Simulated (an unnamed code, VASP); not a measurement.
# TiO2: VASP beside the unnamed code

Aim: how closely do two programs agree when they are given the same cell, functional and k mesh? The cell is taken from a series of runs on this material, whose earlier steps may have relaxed, scaled, displaced or heated it; both programs get it as it stands.

Calculated with the unnamed code; plane waves, with VASP 6.6.1 beside it; PBE.

### Step 1. The structure

The cell holds 3 atoms: 1 Ti and 2 O. Cell: a = 2.997 Å, b = 2.911 Å, c = 28.700 Å, α = 90.0°, β = 90.0°, γ = 121.0°. Vacuum lies along c.

### Step 2. The unnamed code: zone-centre phonons, PBE, pair 1

The unnamed code runs on its PAW soft_1 files.

Second derivatives magnify differences that forces hide, and they need a tight electronic threshold.

input.yaml

```yaml
crystal:
  lattice:
    - [2.9969163761, 0.0, 0.0]
    - [-1.498458188, 2.495582418, 0.0]
    - [0.0, 0.0, 28.7]
  atoms:
    - { symbol: Ti, position: [0.3342094061, 0.6684188122, 0.3484320557] }
    - { symbol: O, position: [0.6662286303, 0.3324572605, 0.3874546568] }
    - { symbol: O, position: [0.6662286303, 0.3324572605, 0.3094094546] }
  periodic: [true, true, false]
kpoints:
  mp_grid: { grid: [12, 12, 1] }
hamiltonian:
  xc: pbe
  pseudopotentials: { kind: paw, paw: { folder: soft_1 } }
scf:
  occupations: { method: fixed }
output:
  eigenvalues: true
phonons:
  method: dfpt
```

Started as:

```sh
> dft run input.yaml --threads 4 --pin off --max-ram 16384MiB --backend cpu --events-out ev --progress --plain --runs-dir out
```

Numbers of over 12 decimals in the logs are rounded to 6 here.

Log:

```text
Warning: crystal.symmetry: narrowed to the stabiliser of the run's FFT grids — unitary ops 4 → 2. A phonons.method: dfpt run fills in the rows of the dynamical matrix that it does not solve by its symmetry operations, which is exact only for operations that map its FFT grids onto themselves: filled in by any other, the frequencies could depend on the order in which like atoms are typed, or, by more than the grids' own error, on where the crystal sits among the grids' points. Excluded: 2 operations. The run can therefore solve more perturbations, solve them on more k-points, or both, and cost more. [rest of the remark cut]
Engine: dft, aarch64-unknown-linux-gnu
Pseudopotentials: kind: paw
Pseudopotential: Ti, paw, valence charge 12, recommended cutoff 420 eV (normal), soft_1/Ti.paw
Pseudopotential: O, paw, valence charge 6, recommended cutoff 420 eV (normal), soft_1/O.paw
Functional definition: PBE
  parameter kappa = 0.804
  parameter beta = 0.066725
  exchange = pbe_x(kappa = kappa, mu = beta*pi^2/3)
  correlation = pbe_c(beta = beta)
Crystal: 3 atoms, lattice volume = 214.649 Å³
Basis set: ecut = 420 eV, 4135 PW (Γ), exchange–correlation on 48×48×384 points (8 copies of the dense FFT grid, shifted against one another)
Bands: 16, of which v1, the nominal top of the filled ones, is band 12 counted from 1 (11 counted from 0)
Symmetry: 4 space group operations
k-points: 43 of 144 (irreducible under 2 space group operations, time reversal used)
Non-local potential: Ti, projectors of the file, l = 0: 3, l = 1: 2, l = 2: 3, l = 3: 1
Non-local potential: O, projectors of the file, l = 0: 2, l = 1: 2, l = 2: 1
PAW form: soft (Blöchl's): semilocal exchange-correlation on the pseudo side does not see the compensation charge
PAW one-centre angular grid: Ti, 590 points (default); XC on 64 Gauss nodes
PAW one-centre angular grid: O, 110 points (default); XC on 64 Gauss nodes
Initial density: superposition of atomic densities (neutral atoms: chi_scale 0, normalization atom)
Initial wavefunctions: pseudopotential atomic-orbital guess
Functional: x = pbe(κ = 0.804, μ = 0.219515), c = pbe(β = 0.066725)
SCF iter   1: F=—  HF=-3641.256525 eV  |F-HF|=—  |Δ(HF+E_count)|=         —  Δρ=9.12e-2  dr2=2.05e1  ethr=3.10e-3  ⟨swp⟩=7.2  Hψ=4205  notcnv=0  defer=44
preconditioner: auto → none  [insulator: Δε(μ)=4.587 eV  Ē_g=12.524 eV  n_scr=16 (ndim 8)  ℏωp=10.1 eV  f_vac=0.797  ε∞_Penn≈1.7]
SCF iter   2: F=—  HF=-3654.373536 eV  |F-HF|=—  |Δ(HF+E_count)|=    1.31e1  Δρ=2.92e-1  dr2=2.37e2  ethr=3.10e-3  ⟨swp⟩=6.6  Hψ=3209  notcnv=0  defer=74  recentre
SCF iter   3: F=—  HF=-3638.636093 eV  |F-HF|=—  |Δ(HF+E_count)|=    1.57e1  Δρ=5.69e-2  dr2=8.94e0  ethr=3.10e-3  ⟨swp⟩=5.3  Hψ=2781  notcnv=0  defer=53
SCF iter   4: F=—  HF=-3637.159235 eV  |F-HF|=—  |Δ(HF+E_count)|=    1.48e0  Δρ=2.27e-2  dr2=1.38e0  ethr=3.10e-3  ⟨swp⟩=3.5  Hψ=1924  notcnv=0  defer=41
SCF iter   5: F=—  HF=-3637.095198 eV  |F-HF|=—  |Δ(HF+E_count)|=   6.40e-2  Δρ=2.11e-2  dr2=1.20e0  ethr=3.10e-3  ⟨swp⟩=3.7  Hψ=1769  notcnv=0  defer=49
SCF iter   6: F=—  HF=-3637.002438 eV  |F-HF|=—  |Δ(HF+E_count)|=   9.28e-2  Δρ=1.48e-2  dr2=6.39e-1  ethr=3.10e-3  ⟨swp⟩=2.9  Hψ=1314  notcnv=0  defer=68
SCF iter   7: F=—  HF=-3636.935859 eV  |F-HF|=—  |Δ(HF+E_count)|=   6.66e-2  Δρ=9.20e-3  dr2=2.46e-1  ethr=2.66e-3  ⟨swp⟩=2.2  Hψ=954  notcnv=0  defer=41
SCF iter   8: F=—  HF=-3636.911221 eV  |F-HF|=—  |Δ(HF+E_count)|=   2.46e-2  Δρ=1.34e-3  dr2=5.12e-3  ethr=1.03e-3  ⟨swp⟩=2.8  Hψ=1288  notcnv=0  defer=26
SCF iter   9: F=—  HF=-3636.912041 eV  |F-HF|=—  |Δ(HF+E_count)|=   8.19e-4  Δρ=1.12e-3  dr2=4.05e-3  ethr=2.14e-5  ⟨swp⟩=3.4  Hψ=1336  notcnv=0  defer=86
SCF iter  10: F=—  HF=-3636.911555 eV  |F-HF|=—  |Δ(HF+E_count)|=   4.86e-4  Δρ=5.48e-4  dr2=4.17e-4  ethr=1.69e-5  ⟨swp⟩=2.3  Hψ=1016  notcnv=0  defer=86
SCF iter  11: F=—  HF=-3636.911438 eV  |F-HF|=—  |Δ(HF+E_count)|=   1.17e-4  Δρ=2.39e-4  dr2=1.05e-4  ethr=1.74e-6  ⟨swp⟩=3.4  Hψ=1413  notcnv=0  defer=86
SCF iter  12: F=—  HF=-3636.911410 eV  |F-HF|=—  |Δ(HF+E_count)|=   2.78e-5  Δρ=3.14e-5  dr2=1.44e-6  ethr=4.37e-7  ⟨swp⟩=2.9  Hψ=1420  notcnv=0  defer=85
SCF iter  13: F=—  HF=-3636.911488 eV  |F-HF|=—  |Δ(HF+E_count)|=   7.76e-5  Δρ=4.83e-6  dr2=6.63e-8  ethr=6.01e-9  ⟨swp⟩=3.9  Hψ=1596  notcnv=0  defer=63
SCF iter  14: F=—  HF=-3636.911488 eV  |F-HF|=—  |Δ(HF+E_count)|=   5.08e-9  Δρ=2.55e-6  dr2=1.38e-8  ethr=2.76e-10  ⟨swp⟩=3.3  Hψ=1456  notcnv=0  defer=63
SCF iter  15: F=—  HF=-3636.911488 eV  |F-HF|=—  |Δ(HF+E_count)|=  4.30e-10  Δρ=9.27e-7  dr2=1.69e-9  ethr=5.75e-11  ⟨swp⟩=3.5  Hψ=1442  notcnv=0  defer=63
SCF iter  16: F=-3636.911488 eV  HF=-3636.911488 eV  |F-HF|=6.64e-11  |Δ(HF+E_count)|=  1.93e-10  Δρ=1.03e-7  dr2=1.95e-11  ethr=1.00e-12  ⟨swp⟩=15.1  Hψ=7244  notcnv=0
SCF 1 converged in 16 iterations: F = -3636.911488 eV  dr2 = 1.95e-11
  greatest PAW one-centre occupation: 0.999 electrons in one spin orbital (limit 2), on the Ti atom at site 0 (counted from 0), in its partial waves of l = 0
DFPT response loops at Γ: preconditioner auto → none (the input reference at scf.mixing.eps_inf says where Resta's filter doesn't serve); β = 0.50; Broyden in place of MSR1
SCF converged after 16 iterations
Free energy (F): -3636.911488 eV
Harris-Foulkes:  -3636.911488 eV  (|F-HF|=6.64e-11)
Internal energy: -3636.911488 eV  (E = F + TS)
E sigma→0 (E₀):  -3636.911488 eV
Fermi energy:    -8.372166 eV
--- Per-component energies (eV) ---
  E_band       = -611.317818
  E_kinetic    = 612.676105
  E_local      = -44230.144334  (includes V_loc(G=0)·N_el)
  E_nonlocal   = 162.005905
  E_hartree    = 21713.676940
  E_xc         = -259.158242
  E_vxc        = -327.840464  (∫ρ·V_xc dr)
  E_paw        = -1364.192635  (= ΣΔE_a)
  E_vpaw       = -255.370567  (= ΣTr[D̂ρ^β])
  E_aug_tail   = 0.001419  (compensation charges beyond the density's cutoff)
  E_ewald      = 19728.223352
  E_smearing   = -0.000000  (= −TS)
  E_closure    = -0.000000  (closes the sum)
  Σ components = -3636.911488   (vs F -3636.911488, Δ=0.00e0)
--- Band table (eV; the first three rows and the last of 43) ---
  k-point 0: bands = [... 8 lower, -11.2487, -10.0802, -10.0471, -8.5732, -5.4193, -4.6266, -4.4647, -4.3497]
  k-point 1: bands = [... 8 lower, -11.4092, -10.2216, -10.1611, -8.5003, -5.6374, -4.4999, -4.4944, -4.4314]
  k-point 2: bands = [... 8 lower, -11.2331, -10.5522, -10.4472, -8.4041, -6.1430, -4.5891, -4.5136, -4.1611]
  k-point 42: bands = [... 8 lower, -11.4483, -10.7596, -10.3144, -8.6202, -7.2583, -5.3173, -4.0935, -4.0863]
--- Phonons (Γ-DFPT): 9 representative perturbations + reference, on 43 of 144 k-points (Σ response iterations 46) ---
  ASR residual: 1.934e-4 → 0.000e0 eV/Å²; symmetrization residual: 3.031e-6 eV/Å²
  The last average, over the group as it would stand without the narrowing to the FFT grids, took up to 3.162e-6 eV/Å² of the zone centre's force constants
  ASR residual per site (eV/Å²): 1.48e-4 1.31e-4 1.93e-4
  Γ frequencies (cm⁻¹): -340.80 -330.11 0.00 0.00 0.00 366.13 378.97 569.86 713.04
  non-analytic LO–TO correction: not included (Born effective charges unavailable; polar crystals: no LO–TO splitting at Γ)
```

Run time: 74 s. Hardware: 4 threads of Arm Neoverse N1, shared host; peak memory 0.91 GiB.

The column dr2 measures how far the density is from self-consistency, as an energy; F and HF (Harris–Foulkes) agree once it is small.

[end of part 1 of 3]

[Lines on the potential files, build, host, timing and source positions are cut from VASP's logs without a mark.]

[Logs are printed without paths, hosts, clocks, repeated set-up lines and the standing remarks that a program may print on its own settings, such as how far it seeks lower states.]

[Hosts, paths, dates, database ids (printed as entryN), source tags and the programs' standing remarks are cut or masked in the printed files.]

[VASP runs that did not converge can be left out without a line of their own.]
